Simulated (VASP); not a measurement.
VASP input:

### INCAR
```
SYSTEM = TiSe2
PREC = Accurate
ENCUT = 400
EDIFF = 1E-6
NELM = 60
ALGO = VeryFast
LREAL = .FALSE.
LASPH = .TRUE.
ISMEAR = 1
SIGMA = 0.1
GGA = PE
LMAXMIX = 4
LWAVE = .FALSE.
LCHARG = .FALSE.
ISIF = 2
NELMDL = -1
```

### POSCAR
```
TiSe2
1
    1.8054000000    -3.1270450000     0.0000000000
    1.8054000000     3.1270450000     0.0000000000
    0.0000000000     0.0000000000     6.1302000000
Ti Se
1 2
Direct
  0.0000000000   0.0000000000   0.0000000000
  0.3333330000   0.6666670000   0.2550000000
  0.6666670000   0.3333330000   0.7450000000
```

KPOINTS:
```
Automatic mesh
0
Gamma
7 7 4
0 0 0
```

POTCAR, in this order: Ti_sv Se (PBE.64 set). Program: vasp_std.

**Question.** Does this input run properly? What does VASP do?

**Answer.** There is a fault: ALGO = VeryFast starts from random orbitals with almost no delay (NELMDL = -1). The run did not converge; its last values are not results. Against the sound run, the energy per atom (σ→0) goes up by 153.230 eV/atom; the pressure rises by 57.77 GPa.

### standard output
```
...
RMM:  22     0.442780193790E+03   -0.63543E+00   -0.27592E+00  1687   0.139E+01    0.709E+01
RMM:  23     0.442331172084E+03   -0.44902E+00   -0.24106E+00  1728   0.114E+01    0.708E+01
RMM:  24     0.442006619103E+03   -0.32455E+00   -0.11036E+00  1687   0.746E+00    0.679E+01
RMM:  25     0.441367371106E+03   -0.63925E+00   -0.34074E+00  1665   0.127E+01    0.657E+01
RMM:  26     0.441944474787E+03    0.57710E+00   -0.17362E+00  1665   0.114E+01    0.504E+01
RMM:  27     0.441763132446E+03   -0.18134E+00   -0.12857E+00  1706   0.808E+00    0.436E+01
RMM:  28     0.441874225726E+03    0.11109E+00   -0.40464E-01  1653   0.461E+00    0.415E+01
RMM:  29     0.441570339198E+03   -0.30389E+00   -0.20286E+00  1727   0.114E+01    0.422E+01
RMM:  30     0.441602196543E+03    0.31857E-01   -0.31633E-01  1649   0.499E+00    0.385E+01
RMM:  31     0.441509725319E+03   -0.92471E-01   -0.52662E-01  1711   0.454E+00    0.348E+01
RMM:  32     0.441762066051E+03    0.25234E+00   -0.91763E-01  1695   0.704E+00    0.109E+01
RMM:  33     0.441732481196E+03   -0.29585E-01   -0.27930E-01  1729   0.397E+00    0.753E+00
RMM:  34     0.441686704289E+03   -0.45777E-01   -0.29410E-01  1696   0.369E+00    0.597E+00
RMM:  35     0.441636572301E+03   -0.50132E-01   -0.24083E-01  1708   0.349E+00    0.436E+00
RMM:  36     0.441650928121E+03    0.14356E-01   -0.14058E-01  1647   0.273E+00    0.249E+00
RMM:  37     0.441633677204E+03   -0.17251E-01   -0.17450E-01  1667   0.276E+00    0.903E-01
RMM:  38     0.441619814619E+03   -0.13863E-01   -0.90584E-02  1625   0.195E+00    0.162E+00
RMM:  39     0.441609116792E+03   -0.10698E-01   -0.10592E-01  1698   0.123E+00    0.153E+00
RMM:  40     0.441601402234E+03   -0.77146E-02   -0.73226E-02  1681   0.960E-01    0.101E+00
RMM:  41     0.441593009399E+03   -0.83928E-02   -0.82053E-02  1715   0.786E-01    0.952E-01
RMM:  42     0.441588377110E+03   -0.46323E-02   -0.46680E-02  1712   0.752E-01    0.840E-01
RMM:  43     0.441582159195E+03   -0.62179E-02   -0.53168E-02  1616   0.775E-01    0.943E-01
RMM:  44     0.441578301990E+03   -0.38572E-02   -0.39428E-02  1735   0.735E-01    0.102E+00
RMM:  45     0.441574417405E+03   -0.38846E-02   -0.44627E-02  1714   0.731E-01    0.819E-01
RMM:  46     0.441570853213E+03   -0.35642E-02   -0.33576E-02  1711   0.647E-01    0.556E-01
RMM:  47     0.441567008001E+03   -0.38452E-02   -0.39194E-02  1718   0.697E-01    0.119E-01
RMM:  48     0.441564204901E+03   -0.28031E-02   -0.26481E-02  1705   0.524E-01    0.145E-01
RMM:  49     0.441561314451E+03   -0.28905E-02   -0.28957E-02  1708   0.390E-01    0.141E-01
RMM:  50     0.441559121119E+03   -0.21933E-02   -0.21882E-02  1679   0.344E-01    0.178E-01
RMM:  51     0.441556776494E+03   -0.23446E-02   -0.23448E-02  1713   0.289E-01    0.165E-01
RMM:  52     0.441554954191E+03   -0.18223E-02   -0.18370E-02  1650   0.248E-01    0.106E-01
RMM:  53     0.441553082136E+03   -0.18721E-02   -0.18855E-02  1632   0.222E-01    0.568E-02
WARNING in EDDRMM: call to ZHEGV failed, returncode =   6  3     11
RMM:  54     0.441551612159E+03   -0.14700E-02   -0.14783E-02  1582   0.210E-01    0.240E-02
RMM:  55     0.441550065457E+03   -0.15467E-02   -0.15505E-02  1528   0.197E-01    0.133E-02
RMM:  56     0.441548834522E+03   -0.12309E-02   -0.12330E-02  1400   0.181E-01    0.167E-02
RMM:  57     0.441547540153E+03   -0.12944E-02   -0.12968E-02  1263   0.169E-01    0.201E-02
RMM:  58     0.441546497765E+03   -0.10424E-02   -0.10449E-02  1254   0.157E-01    0.211E-02
RMM:  59     0.441545406731E+03   -0.10910E-02   -0.10938E-02  1208   0.146E-01    0.196E-02
RMM:  60     0.441544516702E+03   -0.89003E-03   -0.89177E-03  1165   0.140E-01

 -----------------------------------------------------------------------------
|                                                                             |
|           W    W    AA    RRRRR   N    N  II  N    N   GGGG   !!!           |
|           W    W   A  A   R    R  NN   N  II  NN   N  G    G  !!!           |
|           W    W  A    A  R    R  N N  N  II  N N  N  G       !!!           |
|           W WW W  AAAAAA  RRRRR   N  N N  II  N  N N  G  GGG   !            |
|           WW  WW  A    A  R   R   N   NN  II  N   NN  G    G                |
|           W    W  A    A  R    R  N    N  II  N    N   GGGG   !!!           |
|                                                                             |
|     The electronic self-consistency was not achieved in the given           |
|     number of steps (NELM). The forces and other quantities evaluated       |
|     might not be reliable so examine the results carefully. If you find     |
|     spurious results, we suggest increasing NELM, if you were close to      |
|     convergence or switching to a different ALGO or adjusting the           |
|     density mixing parameters otherwise.                                    |
|                                                                             |
 -----------------------------------------------------------------------------

   1 F= 0.44154452E+03 E0= 0.44154358E+03  d E =0.280468E-02
```

### OUTCAR
```
------------------------ aborting loop EDIFF was not reached (unconverged)  ----------------------------
  FORCE on cell =-STRESS in cart. coord.  units (eV):
  Direction    XX          YY          ZZ          XY          YZ          ZX
  --------------------------------------------------------------------------------------
  Total       26.1302708     26.1302786     18.3686804     -0.0000000     -0.0000000     -0.0000000
  in kB      604.8424775    604.8426601    425.1834316     -0.0000000     -0.0000000     -0.0000000
  external PRESSURE =     544.9561897 kB  Pullay stress =       0.0000000 kB
  volume of cell :       69.22
      direct lattice vectors                 reciprocal lattice vectors
     1.805400000 -3.127045000  0.000000000     0.276946937 -0.159895364  0.000000000
     1.805400000  3.127045000  0.000000000     0.276946937  0.159895364  0.000000000
     0.000000000  0.000000000  6.130200000     0.000000000  0.000000000  0.163126815
  FREE ENERGIE OF THE ION-ELECTRON SYSTEM (eV)
  ---------------------------------------------------
  free  energy   TOTEN  =       441.5445167019 eV

  energy  without entropy=      441.5417120186  energy(sigma->0) =      441.54358181
```
(Selected blocks of OUTCAR.)

To mend it, set ALGO = Normal, remove NELMDL.

The mended run (PBE GGA, plane waves, VASP's PBE PAW potentials (set 64)) converges, and its OSZICAR ends with
```
   1 F= -.18146029E+02 E0= -.18146120E+02  d E =0.272334E-03
```

The compound is TiSe2 in the 1T layered structure. The cell was not relaxed at this level.
